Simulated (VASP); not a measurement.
Calculation: PBEsol GGA, VASP's PBE PAW potentials (set 64) (plane waves; VASP).

The input files of a VASP run:

### INCAR
```
ALGO  =  Normal
EDIFF  =  1E-6
EDIFFG  =  -0.02
ENCUT  =  500
GGA  =  PS
IBRION  =  2
ISIF  =  3
ISMEAR  =  1
LASPH  =  .TRUE.
LCHARG  =  .FALSE.
LMAXMIX  =  4
LREAL  =  .FALSE.
LWAVE  =  .FALSE.
NELM  =  100
NSW  =  40
PREC  =  Accurate
PSTRESS  =  300
SIGMA  =  0.1
SYSTEM  =  NiSb
```

### KPOINTS
```
Automatic mesh
0
gamma
 10 10 7
```

POSCAR:
```
NiSb
1
    1.8575658898    -3.2173986703    -0.0000000000
    1.8575658898     3.2173986703    -0.0000000000
    0.0000000000     0.0000000000     4.8157122720
Ni Sb
2 2
Direct
  0.0000000000   0.0000000000   0.5000000000
  0.0000000000   0.0000000000   0.0000000000
  0.3333330000   0.6666670000   0.2500000000
  0.6666670000   0.3333330000   0.7500000000
```

POTCAR, in this order: Ni Sb (PBE.64 set). Program: vasp_std.

Unless said otherwise, spin-orbit coupling is left out, though it shifts the bands of the heavy elements here.

### Question
Predict the energy per atom (σ→0, without the pressure-volume term) and the band gap (on the k-mesh).

### Answer

energy per atom (σ→0): -5.473 eV/atom
band gap (on the k-mesh): none (metal, semimetal or under 0.01 eV)

File OSZICAR:
```
...
DAV:   8    -0.219528039530E+02   -0.63959E-02   -0.11060E+00  2530   0.748E+00    0.246E+00
DAV:   9    -0.218920972239E+02    0.60707E-01   -0.22432E-01  2348   0.898E+00    0.609E-01
DAV:  10    -0.218928474583E+02   -0.75023E-03   -0.10039E-02  2278   0.916E-01    0.405E-01
DAV:  11    -0.218922924122E+02    0.55505E-03   -0.41356E-04  3044   0.202E-01    0.130E-01
DAV:  12    -0.218921703059E+02    0.12211E-03   -0.33585E-04  3148   0.306E-01    0.167E-02
DAV:  13    -0.218921713568E+02   -0.10509E-05   -0.50070E-05  3077   0.657E-02    0.241E-02
DAV:  14    -0.218921709696E+02    0.38725E-06   -0.79292E-07  1370   0.117E-02
   1 F= -.11113870E+02 E0= -.11113871E+02  d E =-.111139E+02
```

The compound is NiSb in the NiAs type structure. It was relaxed first under an external pressure of 30 GPa. With PSTRESS set, F and E0 in the last line of OSZICAR include the pressure-volume term, so they are enthalpies; the DAV lines give the energy without it. The run is not spin-polarised, so no magnetic state was tried.
